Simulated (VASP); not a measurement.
Level of theory: PBE GGA, VASP's PBE PAW potentials (set 64) (plane waves; VASP 6.6.1).

VASP ran on this input.

### KPOINTS
```
K-points
0
gamma
  11 11 6
0 0 0
```

### POSCAR
```
Tm
1.0
  1.7700000000  -3.0657300000   0.0000000000
  1.7700000000   3.0657300000   0.0000000000
  0.0000000000   0.0000000000   5.5500000000
Tm
2
Direct
  0.3333330000   0.6666670000   0.2500000000
  0.6666670000   0.3333330000   0.7500000000
```

### INCAR
```
SYSTEM  =  Tm
PREC  =  Accurate; ENCUT  =  400; LREAL  =  .False.
LASPH  =  .True.
EDIFF  =  1E-6; NELM  =  100; ALGO  =  Normal
LMAXMIX  =  6
ISMEAR  =  1; SIGMA  =  0.1
GGA  =  PE
IBRION  =  2; NSW  =  60; ISIF  =  3
EDIFFG  =  -0.01
LWAVE  =  .False.; LCHARG  =  .False.
```

POTCAR, in this order: Tm_3 (PBE.64 set). Program: vasp_std.

The run wrote:

### OSZICAR
```
       N       E                     dE             d eps       ncg     rms          rms(c)
DAV:   1     0.526595626352E+02    0.52660E+02   -0.75685E+03  1688   0.110E+03
DAV:   2    -0.524711498750E+01   -0.57907E+02   -0.56868E+02  1752   0.344E+02
DAV:   3    -0.885504362574E+01   -0.36079E+01   -0.33374E+01  2695   0.557E+01
DAV:   4    -0.894575640234E+01   -0.90713E-01   -0.89947E-01  2620   0.713E+00
DAV:   5    -0.894716997855E+01   -0.14136E-02   -0.14133E-02  2407   0.809E-01    0.237E+01
DAV:   6    -0.894275518080E+01    0.44148E-02   -0.32615E-02  2548   0.216E+00    0.141E+01
DAV:   7    -0.895599872975E+01   -0.13244E-01   -0.57651E-02  2494   0.280E+00    0.381E-01
DAV:   8    -0.895575495368E+01    0.24378E-03   -0.32884E-03  2182   0.515E-01    0.933E-02
DAV:   9    -0.895576943235E+01   -0.14479E-04   -0.25054E-04  2662   0.167E-01    0.298E-02
DAV:  10    -0.895576245302E+01    0.69793E-05   -0.27421E-05  2343   0.478E-02    0.382E-02
DAV:  11    -0.895576310970E+01   -0.65668E-06   -0.26526E-06  1763   0.163E-02
   1 F= -.89557631E+01 E0= -.89566241E+01  d E =-.895576E+01
       N       E                     dE             d eps       ncg     rms          rms(c)
DAV:   1    -0.896241681495E+01   -0.66544E-02   -0.15427E-01  2275   0.408E+00    0.530E-01
DAV:   2    -0.895863182118E+01    0.37850E-02   -0.87566E-03  2310   0.107E+00    0.215E-01
DAV:   3    -0.895684096089E+01    0.17909E-02   -0.29142E-03  2555   0.570E-01    0.786E-02
DAV:   4    -0.895677846063E+01    0.62500E-04   -0.35285E-04  2791   0.186E-01    0.508E-02
DAV:   5    -0.895678102066E+01   -0.25600E-05   -0.29738E-05  2266   0.493E-02    0.405E-03
DAV:   6    -0.895678116120E+01   -0.14054E-06   -0.12990E-06  1287   0.106E-02
   2 F= -.89567812E+01 E0= -.89575172E+01  d E =-.101805E-02
       N       E                     dE             d eps       ncg     rms          rms(c)
DAV:   1    -0.895680178951E+01   -0.20769E-04   -0.50583E-04  2290   0.234E-01    0.309E-02
DAV:   2    -0.895678879284E+01    0.12997E-04   -0.28534E-05  2330   0.606E-02    0.125E-02
DAV:   3    -0.895678308850E+01    0.57043E-05   -0.96122E-06  2519   0.326E-02    0.443E-03
DAV:   4    -0.895678283118E+01    0.25731E-06   -0.81162E-07   922   0.108E-02
   3 F= -.89567828E+01 E0= -.89575121E+01  d E =-.101972E-02
       N       E                     dE             d eps       ncg     rms          rms(c)
DAV:   1    -0.895747603568E+01   -0.69295E-03   -0.19905E-02  2074   0.135E+00    0.141E-01
DAV:   2    -0.895713221466E+01    0.34382E-03   -0.10539E-03  2275   0.415E-01    0.725E-02
DAV:   3    -0.895693809961E+01    0.19412E-03   -0.26054E-04  2520   0.176E-01    0.330E-02
DAV:   4    -0.895693309208E+01    0.50075E-05   -0.32290E-05  2687   0.557E-02    0.201E-02
DAV:   5    -0.895693433607E+01   -0.12440E-05   -0.23512E-06  1551   0.157E-02    0.196E-03
DAV:   6    -0.895693417776E+01    0.15830E-06   -0.17738E-07   917   0.387E-03
   4 F= -.89569342E+01 E0= -.89576113E+01  d E =-.151347E-03
       N       E                     dE             d eps       ncg     rms          rms(c)
DAV:   1    -0.895698762922E+01   -0.53293E-04   -0.16949E-03  2074   0.395E-01    0.412E-02
DAV:   2    -0.895695848036E+01    0.29149E-04   -0.89793E-05  2277   0.121E-01    0.212E-02
DAV:   3    -0.895694195478E+01    0.16526E-04   -0.22222E-05  2525   0.512E-02    0.966E-03
DAV:   4    -0.895694155840E+01    0.39638E-06   -0.21476E-06  1189   0.162E-02
   5 F= -.89569416E+01 E0= -.89576064E+01  d E =-.158727E-03
```

OUTCAR:
```
------------------------ aborting loop because EDIFF is reached ----------------------------------------
  FORCE on cell =-STRESS in cart. coord.  units (eV):
  Direction    XX          YY          ZZ          XY          YZ          ZX
  --------------------------------------------------------------------------------------
  Total       -0.0033791     -0.0033791     -0.0034783      0.0000000     -0.0000000      0.0000000
  in kB       -0.0893774     -0.0893774     -0.0920009      0.0000000     -0.0000000      0.0000000
  external PRESSURE =      -0.0902519 kB  Pullay stress =       0.0000000 kB
  volume of cell :       60.57
      direct lattice vectors                 reciprocal lattice vectors
     1.779456877 -3.082109793 -0.000000000     0.280984612 -0.162226538  0.000000000
     1.779456877  3.082109793  0.000000000     0.280984612  0.162226538  0.000000000
    -0.000000000  0.000000000  5.522305102     0.000000000 -0.000000000  0.181083801
 POSITION                                       TOTAL-FORCE (eV/Angst)
 -----------------------------------------------------------------------------------
      1.77946      1.02737      1.38058         0.000000      0.000000      0.000000
      1.77946     -1.02737      4.14173        -0.000000     -0.000000      0.000000
 -----------------------------------------------------------------------------------
    total drift:                               -0.000001      0.000071     -0.000012
  FREE ENERGIE OF THE ION-ELECTRON SYSTEM (eV)
  ---------------------------------------------------
  free  energy   TOTEN  =        -8.9569415584 eV

  energy  without entropy=       -8.9589361562  energy(sigma->0) =       -8.95760642

 reached required accuracy - stopping structural energy minimisation
```
(Selected blocks of OUTCAR.)

CONTCAR:
```
Tm
   1.00000000000000
     1.7794568770123311   -3.0821097925973731   -0.0000000000000000
     1.7794568770123311    3.0821097925973731    0.0000000000000000
    -0.0000000000000000    0.0000000000000000    5.5223051022912690
  Tm
     2
Direct
     0.3333330000000032    0.6666669999999968    0.2500000000000000
     0.6666669999999968    0.3333330000000032    0.7500000000000000
```

**OUTCAR**
```
 val. band max:        2.8790539161   @ k =   0.1818   0.0909   0.3333

 cond. band min:       2.8867342564   @ k =   0.1818   0.0909   0.0000


 Fermi energy:         2.8800012378

 k-point     1 :       0.0000    0.0000    0.0000
  band No.  band energies     occupation
      1     -22.7949      2.00000
      2     -22.3279      2.00000
      3     -22.3279      2.00000
      4     -22.2318      2.00000
      5     -22.2318      2.00000
      6     -22.1845      2.00000
      7      -2.7909      2.00000
      8       0.5987      2.00000
      9       3.8287     -0.00000
     10       4.8932      0.00000
     11       4.8932      0.00000
     12       5.3722      0.00000
     13       5.6303      0.00000

 k-point     2 :       0.0909    0.0000    0.0000
  band No.  band energies     occupation
      1     -22.7803      2.00000
      2     -22.3561      2.00000
      3     -22.3378      2.00000
      4     -22.2619      2.00000
      5     -22.2354      2.00000
      6     -22.1919      2.00000
      7      -2.5967      2.00000
      8       0.7904      2.00000
      9       3.6473     -0.00000
     10       4.4338     -0.00000
     11       5.0775      0.00000
     12       5.3805      0.00000
     13       5.7080      0.00000

 k-point     3 :       0.1818    0.0000    0.0000
  band No.  band energies     occupation
      1     -22.7388      2.00000
      2     -22.4319      2.00000
      3     -22.3634      2.00000
      4     -22.3403      2.00000
      5     -22.2457      2.00000
      6     -22.2141      2.00000
      7      -2.0415      2.00000
      8       1.2987      2.00000
      9       3.2018     -0.00005
     10       3.7394     -0.00000
     11       4.8627     -0.00000
     12       5.3541      0.00000
     13       5.4766      0.00000

 k-point     4 :       0.2727    0.0000    0.0000
  band No.  band energies     occupation
      1     -22.6773      2.00000
      2     -22.5319      2.00000
      3     -22.4384      2.00000
...
```

The 4f electrons are frozen in the core of the lanthanide potential, so 4f levels and their magnetism are missing. Tm is a metal: the band maximum and minimum that OUTCAR lists come from partly filled bands on the k-mesh and don't mark a gap.

The crystal is elemental Tm in the hcp structure. This run relaxes it. Symmetry was kept, so distortions that lower it aren't found.
